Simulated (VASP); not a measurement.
Input:

```xyz
5
Lattice="3.9900 0.0000 0.0000 0.0000 3.9900 0.0000 0.0000 0.0000 3.9900" Properties=species:S:1:pos:R:3 pbc="T T T"
K      0.0000     0.0000     0.0000
Ta     1.9950     1.9950     1.9950
O      1.9950     0.0000     1.9950
O      0.0000     1.9950     1.9950
O      1.9950     1.9950     0.0000
```

These are PBEsol GGA, VASP's PBE PAW potentials (set 64) (plane waves; VASP 6.6.1) values and carry that method's errors. Numerical set-up: 600 eV cut-off, 8×8×8 Γ-centred mesh, Gaussian smearing of 0.050 eV, potentials K_sv Ta_pv O.

Unless said otherwise, spin-orbit coupling is left out, though it shifts the bands of the heavy elements here.

Each row applies one change to this cell, which has a set lattice constant of 3.99 Å and keeps the small stress of the first row; at a fixed cut-off the stress holds a Pulay part, so it need not integrate to ΔE exactly. Stress is in GPa, positive when the cell is compressed; gaps are those on the k-mesh, and 0.00 means metallic.

```csv
change,ΔE (meV/atom),σxx,σyy,σzz,"largest shear component, with its sign (GPa)",largest force (eV/Å),gap (eV)
none,0.0,-0.13,-0.13,-0.13,0.00,0.000,2.08
shear strain γ_xy = +0.5 %,0.1,-0.13,-0.13,-0.13,-0.50,0.000,2.07
shear strain γ_xy = -0.5 %,0.1,-0.13,-0.13,-0.13,0.50,0.000,2.07
shear strain γ_xy = +1.0 %,0.4,-0.13,-0.13,-0.13,-0.99,0.000,2.07
shear strain γ_xy = -1.0 %,0.4,-0.13,-0.13,-0.13,0.99,0.000,2.07
shear strain γ_xy = +1.5 %,0.9,-0.12,-0.12,-0.12,-1.49,0.000,2.06
shear strain γ_xy = -1.5 %,0.9,-0.12,-0.12,-0.13,1.49,0.000,2.06
shear strain γ_xy = +2.0 %,1.6,-0.12,-0.12,-0.12,-1.99,0.000,2.05
shear strain γ_xy = -2.0 %,1.6,-0.12,-0.12,-0.12,1.99,0.000,2.05
shear strain γ_xy = +2.5 %,2.5,-0.11,-0.11,-0.12,-2.49,0.000,2.04
shear strain γ_xy = -2.5 %,2.5,-0.10,-0.10,-0.11,2.49,0.000,2.04
shear strain γ_xy = +3.0 %,3.5,-0.09,-0.09,-0.10,-2.99,0.000,2.03
shear strain γ_xy = -3.0 %,3.5,-0.09,-0.09,-0.11,2.99,0.000,2.03
```

Failed runs are left out, and for metals the shear rows, which the mesh's noise covers.

The compound is KTaO3 in the cubic perovskite structure. The cell was not relaxed at this level.
